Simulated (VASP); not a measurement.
Data:

```yaml
crystal:
  lattice:
    - [2.26478, 0.00000, 0.00000]
    - [-1.13239, 1.96136, 0.00000]
    - [0.00000, 0.00000, 3.57410]
  atoms:
    - { symbol: Be, position: [0.33279, 0.66981, 0.75034] }
    - { symbol: Be, position: [0.66721, 0.33019, 0.24966] }
```

The numbers are results of PBE GGA, VASP's PBE PAW potentials (set 64) (plane waves; VASP 6.6.1), not measurements. Settings: 300 eV cut-off, 13×13×8 Γ-centred mesh, Gaussian smearing of 0.27 eV, potentials Be.

At this cut-off the stress carries a Pulay error, which pulls relaxed volumes low.

Which forces act on the atoms, in eV/Å?

| atom | Fx | Fy | Fz |
|---|---|---|---|
| Be1 | 0.033 | -0.044 | -0.019 |
| Be2 | -0.033 | 0.044 | 0.019 |

Give the stress tensor in GPa (positive for a compressed cell).

```
 0.50   0.22   0.00
 0.22   1.07   0.00
 0.00   0.00  -2.16
```
The pressure is its mean diagonal, -0.19 GPa.

The structure comes from a computed database's Be entry; how it stands against other phases isn't given here. The cell was not relaxed at this level, atoms are displaced from their ideal sites.
